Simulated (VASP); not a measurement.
Consider the following.

```
RuP
1.0
    5.53339     0.00000     0.00000
    0.00000     3.18493     0.00000
    0.00000     0.00000     6.13126
P Ru
4 4
Direct
  0.68971   0.25000   0.06586
  0.31029   0.75000   0.93414
  0.81029   0.75000   0.56586
  0.18971   0.25000   0.43414
  0.48606   0.25000   0.70712
  0.51394   0.75000   0.29288
  0.01394   0.75000   0.20712
  0.98606   0.25000   0.79288
```

Computed with PBEsol GGA, VASP's PBE PAW potentials (set 64) (plane waves; VASP 6.6.1). Numerical set-up: 300 eV cut-off, 3×5×3 Γ-centred mesh, Fermi-Dirac smearing of 0.10 eV, potentials P Ru_pv.

At this cut-off the stress carries a Pulay error, which pulls relaxed volumes low.

Task: Give the stress tensor in GPa (positive for a compressed cell).

Result: 
```
-5.59   0.00   0.00
 0.00  -4.95   0.00
 0.00   0.00  -4.06
```
The pressure is its mean diagonal, -4.86 GPa.

The structure comes from a computed database's PRu entry (Pnma); how it stands against other phases isn't given here. The cell was not relaxed at this level. The k-mesh is coarse (spacing up to 0.39 per Å, 2π included), so the numbers may not be converged in it.
